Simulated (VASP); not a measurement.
# WS2 (Tungstenite) with PBEsol: from relaxation to properties, part 4 of 8

How well does PBEsol reproduce what experiment finds for WS2 (Tungstenite)? The cell is relaxed first, and properties follow on it. The start is a cell from a database of measured crystal structures.

VASP 6.6.1, plane waves and PAW; the level of theory is named at each step.

So far, gap on the k-mesh (eV): step 2 (relaxing cell and atoms (PBEsol)) 1.21; step 5 (density of states (PBEsol)) 1.19.

The database entry behind the starting cell differs from later determinations by our own check (an axis about 1.4 % long against later determinations), so it need not match the best structure at ambient conditions.

### 6. Vibrations at Γ (PBEsol)

Level of this step: PBEsol; plane waves and PAW (W, S) (VASP).

Zone-centre modes test whether the atoms sit at a minimum within this cell. IBRION = 8 takes the force constants from linear response, which needs tightly converged orbitals.

The input, INCAR:

```
SYSTEM = WS2
PREC = Accurate
ENCUT = 400
EDIFF = 1E-08
NELM = 100
ISMEAR = 0
SIGMA = 0.05
LREAL = .FALSE.
ALGO = Normal
GGA = PS
NBANDS = 24
LASPH = .TRUE.
LORBIT = 11
LWAVE = .FALSE.
LCHARG = .FALSE.
KPAR = 4
IBRION = 8
LEPSILON = .TRUE.
ISIF = 2
```

The input, POSCAR:

```
WS2
1.0
    3.1432285506      0.0000000000      0.0000000000
   -1.5716142753      2.7221157747      0.0000000000
    0.0000000000      0.0000000000     12.6686441095
W S
2 4
Direct
    0.3333333333      0.6666666667      0.2500000000
    0.6666666667      0.3333333333      0.7500000000
    0.3333333333      0.6666666667      0.6262648156
    0.6666666667      0.3333333333      0.1262648156
    0.3333333333      0.6666666667      0.8737351844
    0.6666666667      0.3333333333      0.3737351844
```

The input, KPOINTS:

```
Automatic mesh
0
Gamma
16 16 4
0 0 0
```

PAW data sets: W and S (PBE family, release 64).

Command:

```
$ mpirun -np 4 vasp_std
```

The log of the run:

```text
[... set-up lines as in an earlier step ...]
 entering main loop
       N       E                     dE             d eps       ncg     rms          rms(c)
DAV:   1     0.157289805581E+03    0.15729E+03   -0.14079E+04  4320   0.108E+03
DAV:   2    -0.408961724262E+02   -0.19819E+03   -0.19093E+03  5952   0.254E+02
DAV:   3    -0.530517722392E+02   -0.12156E+02   -0.12073E+02  5760   0.637E+01
DAV:   4    -0.533138455400E+02   -0.26207E+00   -0.26143E+00  5832   0.102E+01
DAV:   5    -0.533213013464E+02   -0.74558E-02   -0.74515E-02  5888   0.150E+00    0.416E+01
DAV:   6    -0.510944385398E+02    0.22269E+01   -0.94242E+00  6416   0.152E+01    0.187E+01
DAV:   7    -0.507979706887E+02    0.29647E+00   -0.32095E+00  5744   0.101E+01    0.885E+00
DAV:   8    -0.506742540390E+02    0.12372E+00   -0.44436E-01  5880   0.426E+00    0.137E+00
DAV:   9    -0.506691716981E+02    0.50823E-02   -0.65432E-02  6128   0.140E+00    0.571E-01
DAV:  10    -0.506675259619E+02    0.16457E-02   -0.14684E-02  6032   0.692E-01    0.348E-01
DAV:  11    -0.506674773810E+02    0.48581E-04   -0.18422E-03  6096   0.254E-01    0.117E-01
DAV:  12    -0.506674585333E+02    0.18848E-04   -0.38074E-04  5912   0.124E-01    0.626E-02
DAV:  13    -0.506674621175E+02   -0.35842E-05   -0.36229E-05  6360   0.319E-02    0.157E-02
DAV:  14    -0.506674617083E+02    0.40917E-06   -0.20309E-06  6368   0.768E-03    0.506E-03
DAV:  15    -0.506674618696E+02   -0.16124E-06   -0.30622E-07  6160   0.344E-03    0.491E-03
DAV:  16    -0.506674619428E+02   -0.73203E-07   -0.66918E-08  5400   0.134E-03    0.948E-04
DAV:  17    -0.506674619293E+02    0.13487E-07   -0.21289E-08  4600   0.789E-04    0.665E-04
DAV:  18    -0.506674619270E+02    0.23274E-08   -0.29317E-09  3416   0.441E-04
   1 F= -.50667462E+02 E0= -.50667462E+02  d E =-.418273E-13
 Linear response reoptimize wavefunctions to high precision
DAV:   1    -0.506674619257E+02    0.12819E-08   -0.15696E-09  3968   0.200E-04
DAV:   2    -0.506674619258E+02   -0.67303E-10   -0.27134E-10  3320   0.101E-04
 Linear response G [H, r] |phi>, progress :
  Direction:   1
       N       E                     dE             d eps       ncg     rms
RMM:   1    -0.195523448519E+03   -0.19552E+03   -0.21290E+02 11343   0.963E+01
RMM:   2    -0.151564661516E+03    0.43959E+02   -0.22551E+01  7026   0.280E+01
RMM:   3    -0.152075345966E+03   -0.51068E+00   -0.14568E+00  7573   0.450E+00
RMM:   4    -0.152115794345E+03   -0.40448E-01   -0.64081E-02  7786   0.939E-01
RMM:   5    -0.152118039369E+03   -0.22450E-02   -0.51398E-03  7967   0.220E-01
RMM:   6    -0.152118231052E+03   -0.19168E-03   -0.92779E-04  8044   0.591E-02
RMM:   7    -0.152118245096E+03   -0.14044E-04   -0.54562E-04  8245   0.204E-02
RMM:   8    -0.152118245983E+03   -0.88636E-06   -0.36863E-04  8442   0.108E-02
RMM:   9    -0.152118244407E+03    0.15755E-05   -0.60124E-04  8653   0.855E-03
RMM:  10    -0.152118242886E+03    0.15207E-05   -0.47308E-04  8280   0.786E-03
RMM:  11    -0.152118241468E+03    0.14179E-05   -0.46585E-04  7077   0.768E-03
RMM:  12    -0.152118240969E+03    0.49917E-06   -0.44977E-04  6355   0.760E-03
RMM:  13    -0.152118241088E+03   -0.11845E-06   -0.45830E-04  6162   0.758E-03
 Linear response G [H, r] |phi>, progress :
  Direction:   2
       N       E                     dE             d eps       ncg     rms
RMM:   1    -0.200073242005E+03   -0.20007E+03   -0.35674E+02 11222   0.940E+01
RMM:   2    -0.161773120356E+03    0.38300E+02   -0.18197E+01  7203   0.259E+01
RMM:   3    -0.162254487042E+03   -0.48137E+00   -0.13650E+00  7579   0.410E+00
RMM:   4    -0.162289945183E+03   -0.35458E-01   -0.53630E-02  7780   0.892E-01
RMM:   5    -0.162291717291E+03   -0.17721E-02   -0.39648E-03  7930   0.209E-01
RMM:   6    -0.162291863984E+03   -0.14669E-03   -0.21377E-04  8023   0.559E-02
RMM:   7    -0.162291873814E+03   -0.98304E-05    0.95442E-05  8229   0.191E-02
RMM:   8    -0.162291872637E+03    0.11774E-05    0.11602E-04  8428   0.984E-03
RMM:   9    -0.162291878467E+03   -0.58303E-05    0.62398E-04  8518   0.766E-03
RMM:  10    -0.162291879268E+03   -0.80154E-06    0.39458E-04  8224   0.719E-03
RMM:  11    -0.162291883911E+03   -0.46428E-05    0.33746E-04  7041   0.695E-03
RMM:  12    -0.162291878982E+03    0.49296E-05    0.22654E-04  6439   0.687E-03
RMM:  13    -0.162291881316E+03   -0.23346E-05    0.39763E-04  6260   0.685E-03
 Linear response G [H, r] |phi>, progress :
  Direction:   3
       N       E                     dE             d eps       ncg     rms
RMM:   1    -0.193977880164E+03   -0.19398E+03   -0.15588E+02 10917   0.966E+01
RMM:   2    -0.158009211085E+03    0.35969E+02   -0.24486E+01  6838   0.265E+01
RMM:   3    -0.158795403461E+03   -0.78619E+00   -0.19926E+00  7427   0.459E+00
RMM:   4    -0.158849028554E+03   -0.53625E-01   -0.96368E-02  7745   0.952E-01
RMM:   5    -0.158851735335E+03   -0.27068E-02   -0.75583E-03  7897   0.230E-01
RMM:   6    -0.158851960846E+03   -0.22551E-03   -0.14083E-03  8042   0.604E-02
RMM:   7    -0.158851963453E+03   -0.26074E-05   -0.71823E-04  8201   0.219E-02
RMM:   8    -0.158852029240E+03   -0.65787E-04   -0.10926E-03  8395   0.125E-02
RMM:   9    -0.158851981655E+03    0.47585E-04   -0.79043E-04  8468   0.103E-02
RMM:  10    -0.158851984545E+03   -0.28896E-05   -0.79789E-04  8089   0.965E-03
RMM:  11    -0.158851983191E+03    0.13534E-05   -0.68353E-04  7078   0.942E-03
RMM:  12    -0.158851982116E+03    0.10756E-05   -0.72157E-04  6629   0.937E-03
 Linear response to external field (no local field effect), progress :
  Direction:   1
       N       E                     dE             d eps       ncg     rms          rms(c)
RMM:   1    -0.386780561930E+01   -0.38678E+01   -0.23810E+01  8425   0.835E+00
RMM:   2    -0.399606976946E+01   -0.12826E+00   -0.15968E-01  7026   0.159E+00
RMM:   3    -0.400172229447E+01   -0.56525E-02   -0.63180E-03  7610   0.280E-01
RMM:   4    -0.400207516805E+01   -0.35287E-03   -0.80695E-04  7806   0.642E-02
RMM:   5    -0.400210533252E+01   -0.30164E-04   -0.65126E-05  7894   0.175E-02
RMM:   6    -0.400210811853E+01   -0.27860E-05   -0.13798E-05  7794   0.520E-03
RMM:   7    -0.400210834216E+01   -0.22363E-06   -0.81312E-06  7263   0.215E-03
RMM:   8    -0.400210836523E+01   -0.23073E-07   -0.57181E-06  6522   0.126E-03
RMM:   9    -0.400210836291E+01    0.23213E-08   -0.10253E-05  5746   0.106E-03
RMM:  10    -0.400210839202E+01   -0.29106E-07   -0.36693E-06  5265   0.100E-03
RMM:  11    -0.400210836622E+01    0.25797E-07   -0.11117E-05  4693   0.999E-04
RMM:  12    -0.400210838609E+01   -0.19872E-07   -0.69047E-06  4519   0.991E-04
 change of polarisation eV/A/(eV/A) component  1 :     8.004    -1.012    -0.005
[...]
RMM:   5    -0.145190592166E+01   -0.23922E-01   -0.67042E-02  7267   0.104E+00    0.426E-01
RMM:   6    -0.145682478375E+01   -0.49189E-02   -0.62457E-03  7537   0.292E-01    0.319E-01
RMM:   7    -0.146347641863E+01   -0.66516E-02   -0.11738E-03  7960   0.110E-01    0.169E-01
RMM:   8    -0.146558844590E+01   -0.21120E-02   -0.16529E-03  7803   0.138E-01    0.394E-02
RMM:   9    -0.146625575731E+01   -0.66731E-03   -0.12310E-04  7897   0.361E-02    0.330E-02
RMM:  10    -0.146634226115E+01   -0.86504E-04    0.25300E-05  8136   0.124E-02    0.154E-02
RMM:  11    -0.146629625829E+01    0.46003E-04   -0.17613E-04  7746   0.107E-02    0.341E-03
RMM:  12    -0.146626730402E+01    0.28954E-04   -0.11179E-04  8348   0.402E-03    0.108E-03
RMM:  13    -0.146625715073E+01    0.10153E-04    0.10272E-05  8153   0.150E-03    0.968E-04
RMM:  14    -0.146626557798E+01   -0.84273E-05   -0.13537E-06  8573   0.887E-04    0.305E-04
RMM:  15    -0.146626628499E+01   -0.70701E-06    0.48628E-06  8467   0.803E-04    0.681E-05
RMM:  16    -0.146626737453E+01   -0.10895E-05    0.31206E-06  7513   0.683E-04    0.336E-05
RMM:  17    -0.146626718173E+01    0.19280E-06    0.42000E-06  4544   0.636E-04    0.125E-05
RMM:  18    -0.146626716129E+01    0.20439E-07    0.26939E-06  4279   0.635E-04    0.163E-05
RMM:  19    -0.146626700816E+01    0.15313E-06    0.13462E-06  4044   0.634E-04    0.877E-06
 change of polarisation eV/A/(eV/A) component  3 :    -0.003     0.032     2.756
 dielectric tensor                  component  3 :    -0.005     0.054     5.601
 Linear response DOF=           4
 Linear response progress:
  Degree of freedom:   1/  4
       N       E                     dE             d eps       ncg     rms          rms(c)
RMM:   1    -0.114440257438E+00   -0.11444E+00   -0.10872E-01 32799   0.152E+00
RMM:   2    -0.108829146753E+00    0.56111E-02   -0.41955E-03 30489   0.321E-01    0.191E-01
RMM:   3    -0.108235276578E+00    0.59387E-03   -0.51235E-04 31423   0.955E-02    0.114E-01
RMM:   4    -0.108024396767E+00    0.21088E-03   -0.37395E-04 30717   0.100E-01    0.152E-02
RMM:   5    -0.108067583805E+00   -0.43187E-04   -0.20907E-05 33767   0.144E-02    0.416E-03
RMM:   6    -0.108077494377E+00   -0.99106E-05   -0.19764E-06 33482   0.346E-03    0.660E-04
RMM:   7    -0.108076990055E+00    0.50432E-06    0.18673E-06 35285   0.836E-04    0.230E-04
RMM:   8    -0.108076047107E+00    0.94295E-06   -0.57600E-08 35696   0.354E-04    0.507E-05
RMM:   9    -0.108075959177E+00    0.87930E-07   -0.98491E-08 36788   0.160E-04    0.230E-05
RMM:  10    -0.108075952298E+00    0.68797E-08   -0.78068E-08 35679   0.113E-04    0.721E-06
 first order change of Fermi-energy  -0.46613E-02
 force on displaced ion       1 direction 1 : -22.315  -0.001   0.000
 Born effective charge ion    1 direction 1 :  -0.672   0.000   0.000
 Linear response progress:
  Degree of freedom:   2/  4
       N       E                     dE             d eps       ncg     rms          rms(c)
RMM:   1    -0.168679801388E+00   -0.16868E+00   -0.19387E-01 11471   0.172E+00
RMM:   2    -0.147161915138E+00    0.21518E-01   -0.79427E-03  8521   0.480E-01    0.198E-01
RMM:   3    -0.146401026080E+00    0.76089E-03   -0.88909E-04  9099   0.128E-01    0.115E-01
RMM:   4    -0.146252896623E+00    0.14813E-03   -0.46865E-04  8650   0.988E-02    0.458E-02
RMM:   5    -0.146360253782E+00   -0.10736E-03   -0.55259E-05  9449   0.259E-02    0.154E-02
RMM:   6    -0.146393082978E+00   -0.32829E-04   -0.85497E-06  9208   0.113E-02    0.205E-03
RMM:   7    -0.146399474641E+00   -0.63917E-05   -0.46213E-06 10079   0.229E-03    0.161E-03
RMM:   8    -0.146398245510E+00    0.12291E-05   -0.31757E-07  9891   0.538E-04    0.853E-04
RMM:   9    -0.146400387927E+00   -0.21424E-05    0.41687E-07  9891   0.446E-04    0.264E-04
RMM:  10    -0.146400150209E+00    0.23772E-06    0.12969E-08 10502   0.204E-04    0.926E-05
RMM:  11    -0.146400033282E+00    0.11693E-06   -0.64755E-08 10063   0.165E-04    0.281E-05
RMM:  12    -0.146400067974E+00   -0.34692E-07   -0.20864E-07 10918   0.142E-04    0.993E-06
RMM:  13    -0.146400056879E+00    0.11095E-07   -0.95724E-10 10760   0.134E-04    0.532E-06
RMM:  14    -0.146400059569E+00   -0.26897E-08   -0.14589E-07 10559   0.131E-04    0.343E-06
RMM:  15    -0.146400059726E+00   -0.15687E-09    0.91671E-09  9077   0.130E-04    0.970E-07
 first order change of Fermi-energy  -0.96433E-04
 force on displaced ion       1 direction 3 :  -0.000   0.000 -33.674
 Born effective charge ion    1 direction 3 :   0.000  -0.000  -0.419
 Linear response progress:
  Degree of freedom:   3/  4
       N       E                     dE             d eps       ncg     rms          rms(c)
RMM:   1    -0.932865825264E-01   -0.93287E-01    0.40072E-03 57283   0.176E+00
RMM:   2    -0.918046635876E-01    0.14819E-02   -0.25085E-03 40388   0.308E-01    0.126E-01
RMM:   3    -0.920256927545E-01   -0.22103E-03   -0.20174E-04 44729   0.601E-02    0.755E-02
RMM:   4    -0.923446184826E-01   -0.31893E-03   -0.10021E-04 43281   0.443E-02    0.113E-02
RMM:   5    -0.922430861817E-01    0.10153E-03   -0.82939E-06 45375   0.129E-02    0.532E-03
RMM:   6    -0.922296229342E-01    0.13463E-04   -0.46515E-07 47293   0.334E-03    0.188E-03
RMM:   7    -0.922483581419E-01   -0.18735E-04   -0.18835E-06 44104   0.197E-03    0.527E-04
RMM:   8    -0.922467801049E-01    0.15780E-05    0.45195E-08 47087   0.574E-04    0.102E-04
RMM:   9    -0.922466924524E-01    0.87652E-07   -0.14018E-06 49835   0.234E-04    0.809E-05
RMM:  10    -0.922460901737E-01    0.60228E-06   -0.90496E-07 46640   0.174E-04    0.137E-05
RMM:  11    -0.922462762536E-01   -0.18608E-06   -0.13097E-06 49758   0.134E-04    0.978E-06
RMM:  12    -0.922462930320E-01   -0.16778E-07   -0.10699E-06 51033   0.120E-04    0.247E-06
RMM:  13    -0.922462964124E-01   -0.33804E-08   -0.11963E-06 48336   0.116E-04    0.109E-06
RMM:  14    -0.922462911129E-01    0.52995E-08   -0.11539E-06 39408   0.115E-04    0.229E-07
RMM:  15    -0.922462916648E-01   -0.55195E-09   -0.11809E-06 35980   0.115E-04    0.593E-08
 first order change of Fermi-energy   0.39304E-02
 force on displaced ion       3 direction 1 : -10.801  -0.000  -0.000
 Born effective charge ion    3 direction 1 :   0.337  -0.000  -0.000
 Linear response progress:
  Degree of freedom:   4/  4
       N       E                     dE             d eps       ncg     rms          rms(c)
RMM:   1    -0.155727147874E+00   -0.15573E+00    0.61116E-03 12551   0.186E+00
RMM:   2    -0.149735407887E+00    0.59917E-02   -0.41187E-03  8712   0.379E-01    0.356E-01
RMM:   3    -0.149649497003E+00    0.85911E-04   -0.53230E-04  9189   0.111E-01    0.261E-01
RMM:   4    -0.149780163738E+00   -0.13067E-03   -0.24244E-04  9227   0.587E-02    0.313E-02
RMM:   5    -0.149793232481E+00   -0.13069E-04   -0.37960E-05  9320   0.295E-02    0.121E-02
RMM:   6    -0.149781941295E+00    0.11291E-04   -0.18455E-07  9773   0.998E-03    0.298E-03
RMM:   7    -0.149783259956E+00   -0.13187E-05    0.32838E-06 10054   0.240E-03    0.200E-03
RMM:   8    -0.149787135085E+00   -0.38751E-05    0.11596E-06 10186   0.135E-03    0.791E-04
RMM:   9    -0.149790043811E+00   -0.29087E-05    0.16269E-07  9976   0.717E-04    0.314E-04
RMM:  10    -0.149790318909E+00   -0.27510E-06    0.30285E-07 10300   0.310E-04    0.254E-04
RMM:  11    -0.149790565886E+00   -0.24698E-06   -0.14504E-07 10408   0.238E-04    0.145E-04
RMM:  12    -0.149790648276E+00   -0.82391E-07   -0.21040E-07 10924   0.190E-04    0.345E-05
RMM:  13    -0.149790781615E+00   -0.13334E-06   -0.17122E-07 10571   0.145E-04    0.119E-05
RMM:  14    -0.149790782244E+00   -0.62871E-09    0.13943E-07 11073   0.126E-04    0.339E-06
RMM:  15    -0.149790768604E+00    0.13640E-07    0.42038E-08 11348   0.119E-04    0.191E-06
RMM:  16    -0.149790770350E+00   -0.17455E-08    0.48392E-08 10642   0.117E-04    0.697E-07
 first order change of Fermi-energy   0.13045E-01
 force on displaced ion       3 direction 3 :  -0.000   0.000 -18.893
 Born effective charge ion    3 direction 3 :   0.000  -0.000   0.209
 Born effective charges drift removed
 Linear response finished
```

Elapsed: 9.9 min, on 4 MPI ranks of Intel Xeon 6975P-C (Granite Rapids), shared host; peak memory 7 GiB.

[end of part 4 of 8]

[Lines on the potential files, build, host, timing and source positions are cut from VASP's logs without a mark.]

[Logs are printed without paths, hosts, clocks, repeated set-up lines and the standing remarks that a program may print on its own settings, such as how far it seeks lower states.]

[Hosts, paths, dates, database ids (printed as entryN), source tags and the programs' standing remarks are cut or masked in the printed files.]

[A measured line is paired with the nearest computed mode of its activity, which favours agreement.]

[In band tables of VASP the shares of atoms and orbitals are scaled to a sum of 1 inside the atoms' spheres.]
